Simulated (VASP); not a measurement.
Given:

```
SnS2
1.0
    1.79796    -3.11415     0.00000
    1.79796     3.11415     0.00000
    0.00000     0.00000     6.11704
Sn S
1 2
Direct
  0.00000   0.00000   0.00000
  0.33333   0.66667   0.23420
  0.66667   0.33333   0.76580
```

Level of theory: r2SCAN meta-GGA, VASP's PBE PAW potentials (set 64) (plane waves; VASP). Settings: 520 eV cut-off, 7×7×4 Γ-centred mesh, Gaussian smearing of 0.050 eV, potentials Sn_d S.

The ions and cell shape at fixed volume are relaxed. What does this cell relax into?

```
SnS2
1.0
    1.82780    -3.16584     0.00000
    1.82780     3.16584     0.00000
    0.00000     0.00000     5.91893
Sn S
1 2
Direct
  0.00000   0.00000   0.00000
  0.33333   0.66667   0.24705
  0.66667   0.33333   0.75295
```
Space group P-3m1 (164), at a tolerance of 0.03 Å.

How much energy does the relaxation gain?

The energy (σ→0) changes by -19.3 meV/atom, in 5 ionic steps.

The compound is SnS2 in the 1T layered structure. This cell is one point of a volume scan, at 0.94 of the reference volume. Symmetry was kept, so distortions that lower it aren't found.
